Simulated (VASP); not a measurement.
# Mn in VASP: a series of runs

Mn is run at these levels: PBE; tasks: single point.

Program: VASP 6.6.1. These are calculated values, not measurements. Logs are shortened: lines on timing, memory, paths and dates and some standing lists are left out, and cuts for length are marked.

**1. The cell of the first run**

The cell holds a slab with vacuum, 1 atom: a = 2.410 Å, b = 2.410 Å, c = 14.000 Å, α = 90.00°, β = 90.00°, γ = 120.00°.

**2. Single point, PBE, collinear spin, ferromagnetic start**

The input, INCAR:

```
SYSTEM = Mn
PREC = Accurate ; ENCUT = 520
EDIFF = 1E-7 ; ISMEAR = -1
SIGMA = 0.1 ; LREAL = .False.
LASPH = .True. ; NELM = 150
ALGO = Normal ; ISIF = 2
LWAVE = .False. ; LCHARG = .True.
ISPIN = 2 ; MAGMOM = 1.05
LORBIT = 11 ; LMAXMIX = 4
GGA = PE ; LELF = .True.
LVHAR = .True. ; NBANDS = 16
```

The input, KPOINTS:

```
Automatic mesh
0
Gamma
  9 9 1
  0 0 0
```

The input, POSCAR:

```
Mn
1.0
    2.4096555800      0.0000000000      0.0000000000
   -1.2048277900      2.0868233900      0.0000000000
    0.0000000000      0.0000000000     14.0000000000
Mn
1
Direct
    0.0000000000      0.0000000000      0.5000000000
```

Potentials or basis: VASP PAW PBE potentials, release 64 (Mn_pv).

Run with:

```bash
$ cat potpaw_PBE.64/Mn_pv/POTCAR > POTCAR
$ mpirun -np 1 vasp_std > vasp.out
```

OUTCAR:

```text
SYSTEM = Mn
   PREC = Accurate
   ENCUT = 520
   EDIFF = 1E-7
   ISMEAR = -1
   LREAL = .False.
   LASPH = .True.
   NELM = 150
   ISIF = 2
   ISPIN = 2
   LORBIT = 11
   GGA = PE

 ion  position               nearest neighbor table
   1  0.000  0.000  0.500-

  LATTYP: Found a hexagonal cell.
 ALAT       =     2.4096555800
 C/A-ratio  =     5.8099589486

  Lattice vectors:

 A1 = (   2.4096555800,   0.0000000000,   0.0000000000)
 A2 = (  -1.2048277900,   2.0868233900,   0.0000000000)
 A3 = (   0.0000000000,   0.0000000000,  14.0000000000)

Analysis of symmetry for initial positions (statically):
=====================================================================
 Subroutine PRICEL returns:
 Original cell was already a primitive cell.

 Routine SETGRP: Setting up the symmetry group for a
 hexagonal supercell.

 Subroutine GETGRP returns: Found 24 space group operations
 (whereof 24 operations were pure point group operations)
 out of a pool of 24 trial point group operations.

The static configuration has the point symmetry D_6h.

Analysis of symmetry for dynamics (positions and initial velocities):
=====================================================================
 Subroutine PRICEL returns:
 Original cell was already a primitive cell.

 Routine SETGRP: Setting up the symmetry group for a
 hexagonal supercell.

 Subroutine GETGRP returns: Found 24 space group operations
 (whereof 24 operations were pure point group operations)
 out of a pool of 24 trial point group operations.

The dynamic configuration has the point symmetry D_6h.

Analysis of structural, dynamic, and magnetic symmetry:
=====================================================================
 Subroutine PRICEL returns:
 Original cell was already a primitive cell.

 Routine SETGRP: Setting up the symmetry group for a
 hexagonal supercell.

 Subroutine GETGRP returns: Found 24 space group operations
 (whereof 24 operations were pure point group operations)
 out of a pool of 24 trial point group operations.

The overall configuration has the point symmetry D_6h.

 Subroutine INISYM returns: Found 24 space group operations
 (whereof 24 operations are pure point group operations),
 and found     1 'primitive' translations

----------------------------------------------------------------------------------------

                                     Primitive cell

  volume of cell :      70.3994

  direct lattice vectors                    reciprocal lattice vectors
     2.409655580  0.000000000  0.000000000     0.414997068  0.239598618  0.000000000
    -1.204827790  2.086823390  0.000000000     0.000000000  0.479197236  0.000000000
     0.000000000  0.000000000 14.000000000     0.000000000  0.000000000  0.071428571

  length of vectors
     2.409655580  2.409655964 14.000000000     0.479197312  0.479197236  0.071428571

  position of ions in fractional coordinates (direct lattice)
     0.000000000  0.000000000  0.500000000

  ion indices of the primitive-cell ions
   primitive index   ion index
                 1           1

----------------------------------------------------------------------------------------

 KPOINTS: Automatic mesh

Automatic generation of k-mesh.
 Grid dimensions read from file:
 generate k-points for:    9    9    1

 Generating k-lattice:

  Cartesian coordinates                     Fractional coordinates (reciprocal lattice)
     0.046110785  0.026622069  0.000000000     0.111111111  0.000000000  0.000000000
     0.000000000  0.053244137  0.000000000     0.000000000  0.111111111  0.000000000
     0.000000000  0.000000000  0.071428571     0.000000000  0.000000000  1.000000000

  Length of vectors
     0.053244146  0.053244137  0.071428571

  Shift w.r.t. Gamma in fractional coordinates (k-lattice)
     0.000000000  0.000000000  0.000000000

 Subroutine IBZKPT returns following result:
 ===========================================

 Found     12 irreducible k-points:

 Following reciprocal coordinates:
            Coordinates               Weight
  0.000000  0.000000  0.000000      1.000000
  0.111111  0.000000  0.000000      6.000000
  0.222222  0.000000  0.000000      6.000000
  0.333333  0.000000  0.000000      6.000000
  0.444444  0.000000  0.000000      6.000000
  0.111111  0.111111  0.000000      6.000000
  0.222222  0.111111  0.000000     12.000000
  0.333333  0.111111  0.000000     12.000000
  0.444444  0.111111  0.000000      6.000000
  0.222222  0.222222  0.000000      6.000000
  0.333333  0.222222  0.000000     12.000000
  0.333333  0.333333  0.000000      2.000000
   k-points           NKPTS =     12   k-points in BZ     NKDIM =     12   number of bands    NBANDS=     16
   number of dos      NEDOS =    301   number of ions     NIONS =      1
   total plane-waves  NPLWV =  34992
   dimension x,y,z NGX =    18 NGY =   18 NGZ =  108
   dimension x,y,z NGXF=    36 NGYF=   36 NGZF=  216
   ions per type =               1
   NGX,Y,Z   is equivalent  to a cutoff of  12.42, 12.42, 12.82 a.u.
   NGXF,Y,Z  is equivalent  to a cutoff of  24.84, 24.84, 25.65 a.u.
 SYSTEM =  Mn
   PREC   = accura    normal or accurate (medium, high low for compatibility)
   ISTART =      0    job   : 0-new  1-cont  2-samecut
   ICHARG =      2    charge: 1-file 2-atom 10-const
   ISPIN  =      2    spin polarized calculation?
   LNONCOLLINEAR =      F non collinear calculations
   LSORBIT =      F    spin-orbit coupling
   LASPH  =      T    aspherical Exc in radial PAW
   ENCUT  =  520.0 eV  38.22 Ry    6.18 a.u.   4.48  4.48 26.03*2*pi/ulx,y,z
   NELM   =    150;   NELMIN=  2; NELMDL= -5     # of ELM steps
   EDIFF  = 0.1E-06   stopping-criterion for ELM
   LREAL  =      F    real-space projection
   EDIFFG = 0.1E-05   stopping-criterion for IOM
   NSW    =      0    number of steps for IOM
   IBRION =     -1    ionic relax: 0-MD 1-quasi-New 2-CG
   NFREE  =      0    steps in history (QN), initial steepest desc. (CG)
   ISIF   =      2    stress and relaxation
   ISYM   =      2    0-nonsym 1-usesym 2-fastsym
   POTIM  = 0.5000    time-step for ionic-motion
   TEBEG  =    0.0;   TEEND  =   0.0 temperature during run
   PSTRESS=    0.0 pullay stress
   NELECT =      13.0000    total number of electrons
   NUPDOWN=      -1.0000    fix difference up-down
   EMIN   =  10.00;   EMAX   =-10.00  energy-range for DOS
   EFERMI =   0.00;   METHOD = LEGACY
   ISMEAR =    -1;   SIGMA  =   0.10  broadening in eV -4-tet -1-fermi 0-gaus
   EFERMI_NEDOS =   21; number of points for ismear=-14 and -15
   IALGO  =     38    algorithm
   IMIX   =      4    mixing-type and parameters
     AMIX     =   0.40;   BMIX     =  1.00
     AMIX_MAG =   1.60;   BMIX_MAG =  1.00
  volume/ion in A,a.u.               =      70.40       475.08
  Fermi-wavevector in a.u.,A,eV,Ry     =   0.932251  1.761700 11.824724  0.869093
  Thomas-Fermi vector in A             =   2.058830
   LORBIT       =     11    0 simple, 1 ext, 2 COOP (PROOUT), +10 PAW based schemes
   GGA     = PE    functional components
   LHFCALC =     F    Hartree Fock is set to
   AEXX    =    0.0000 exact exchange contribution
   IVDW    =     0    specifies the selected vdW correction
   LEPSILON=     F    determine dielectric tensor
   LRPA    =     F    only Hartree local field effects (RPA)
 spin polarized calculation
  energy-cutoff  :      520.00
  volume of cell :       70.40
 maximum number of plane-waves:      1943
 NGX is ok and might be reduce to    18
   NGX =  9   NGY =  9   NGZ = 53

 number of electron      12.9999997 magnetization       2.3685922

 Free energy of the ion-electron system (eV)
  ---------------------------------------------------
  ext. energy  EPLUGINS =         0.00000000
  ---------------------------------------------------
  free energy    TOTEN  =        -7.08407279 eV

  energy without entropy =       -7.01932414  energy(sigma->0) =       -7.05169846

 E-fermi :  -2.4533     XC(G=0):  -3.5112

 val. band max:       -2.4640641932   @ k =   0.2222   0.1111   0.0000
 cond. band min:      -2.3844776214   @ k =   0.3333   0.0000   0.0000
 fundamental gap:      0.0795865718
 Fermi energy:        -2.4533082823

 spin component 1

 k-point     1 :       0.0000    0.0000    0.0000
  band No.  band energies     occupation
      1     -51.2788      1.00000
      2     -50.6431      1.00000
      3     -50.6431      1.00000
      4      -8.3036      1.00000
      5      -4.8958      1.00000
      6      -3.7976      1.00000
[... 8 lines left out ...]
     15       7.1897      0.00000
     16      11.5135      0.00000
[... 191 lines left out ...]
 k-point    12 :       0.3333    0.3333    0.0000
  band No.  band energies     occupation
      1     -51.1584      1.00000
      2     -51.1524      1.00000
      3     -51.1524      1.00000
      4      -4.3542      1.00000
      5      -4.3542      1.00000
      6      -4.1422      1.00000
[... 8 lines left out ...]
     15      13.1143      0.00000
     16      13.1144      0.00000
 Fermi energy:        -2.4533082823

 spin component 2

 k-point     1 :       0.0000    0.0000    0.0000
  band No.  band energies     occupation
      1     -48.6823      1.00000
      2     -48.6217      1.00000
      3     -48.6217      1.00000
      4      -7.4018      1.00000
      5      -2.5722      0.76651
      6      -2.0399      0.01576
[... 8 lines left out ...]
     15       7.5647      0.00000
     16      11.6642      0.00000
[... 191 lines left out ...]
 k-point    12 :       0.3333    0.3333    0.0000
  band No.  band energies     occupation
      1     -49.1609      1.00000
      2     -49.1609      1.00000
      3     -48.5494      1.00000
      4      -2.9044      0.98913
      5      -2.9044      0.98913
      6      -2.4782      0.56179
[... 8 lines left out ...]
     15      13.3149      0.00000
     16      13.3151      0.00000

------------------------ aborting loop because EDIFF is reached ----------------------------------------

  FORCE on cell =-STRESS in cart. coord.  units (eV):
  Direction    XX          YY          ZZ          XY          YZ          ZX
  --------------------------------------------------------------------------------------
  -------------------------------------------------------------------------------------
  Total        0.0025914      0.0025914     -0.0067227      0.0000000      0.0000000      0.0000000
  in kB        0.0589771      0.0589771     -0.1529989      0.0000000      0.0000000      0.0000000
  external PRESSURE =      -0.0116816 kB  Pullay stress =       0.0000000 kB

 VOLUME and BASIS-vectors are now :
 -----------------------------------------------------------------------------
  energy-cutoff  :      520.00
  volume of cell :       70.40
      direct lattice vectors                 reciprocal lattice vectors
     2.409655580  0.000000000  0.000000000     0.414997068  0.239598618  0.000000000
    -1.204827790  2.086823390  0.000000000     0.000000000  0.479197236  0.000000000
     0.000000000  0.000000000 14.000000000     0.000000000  0.000000000  0.071428571

 POSITION                                       TOTAL-FORCE (eV/Angst)
 -----------------------------------------------------------------------------------
      0.00000      0.00000      7.00000         0.000000      0.000000      0.000000
 -----------------------------------------------------------------------------------
    total drift:                               -0.000000      0.000000      0.000000

  FREE ENERGIE OF THE ION-ELECTRON SYSTEM (eV)
  ---------------------------------------------------
  free  energy   TOTEN  =        -7.0840727882 eV

  energy  without entropy=       -7.0193241382  energy(sigma->0) =       -7.05169846

 total charge

# of ion       s       p       d       tot
------------------------------------------
    1        0.425   6.229   5.110  11.764

 magnetization (x)

# of ion       s       p       d       tot
------------------------------------------
    1        0.037   0.059   2.032   2.128
```

It took 64 s on 1 thread of AMD EPYC 7R13 (Zen 3), shared host; peak memory 0.18 GiB.

What came out:

```
Free energy                                           : -7.0841 eV
Net moment                                            : 2.37 μB per cell
Site moments                                          : Mn +2.13 μB
Valence electrons inside the program's atomic spheres : Mn 11.76
```

**3. Single point, PBE, collinear spin, ferromagnetic start**

This run uses another cell than the first one, of 73.53 Å³/atom, 1.044 times its volume.

The input, INCAR:

```
SYSTEM = Mn
PREC = Accurate
ENCUT = 520
EDIFF = 1E-6
ISMEAR = -1
SIGMA = 0.1
LREAL = .False.
LASPH = .True.
NELM = 150
ALGO = Normal
ISIF = 2
LWAVE = .False.
LCHARG = .False.
ISPIN = 2
MAGMOM = 1.05
LORBIT = 11
LMAXMIX = 4
GGA = PE
NBANDS = 16
```

The input, KPOINTS:

```
regular mesh
0
Gamma
  9 9 1
  0 0 0
```

The input, POSCAR:

```
Mn
1.0
    2.4626213700      0.0000000000      0.0000000000
   -1.2313106800      2.1326931200      0.0000000000
    0.0000000000      0.0000000000     14.0000000000
Mn
1
Direct
    0.0000000000      0.0000000000      0.5000000000
```

Potentials or basis: VASP PAW PBE potentials, release 64 (Mn_pv).

Run with:

```bash
$ cat potpaw_PBE.64/Mn_pv/POTCAR > POTCAR
$ mpirun -np 1 vasp_std > vasp.out
```

Wall time 91 s (1 thread of AMD EPYC 7R13 (Zen 3), shared host); peak memory 0.18 GiB.

It converged, with:

```
Free energy                                           : -7.0874 eV
Band gap on the k mesh                                : zero (filled and empty bands overlap)
Net moment                                            : 2.99 μB per cell
Site moments                                          : Mn +2.68 μB
Valence electrons inside the program's atomic spheres : Mn 11.71
```

Levels at points of the mesh, in eV from the Fermi level:
Spin up:
```
           k point  band 4  band 5  band 6  band 7  band 8  band 9  band 10  band 11  band 12  band 13
(0.00, 0.00, 0.00)   -5.89   -2.42   -1.49   -1.49   -0.20    0.12     0.12     4.11     5.03     5.79
```
Spin down:
| k point | band 1 | band 2 | band 3 | band 4 | band 5 | band 6 | band 7 | band 8 | band 9 | band 10 |
| --- | --- | --- | --- | --- | --- | --- | --- | --- | --- | --- |
| (0.00, 0.00, 0.00) | -45.85 | -45.85 | -45.65 | -4.82 | 0.18 | 0.69 | 0.69 | 0.73 | 2.80 | 2.80 |
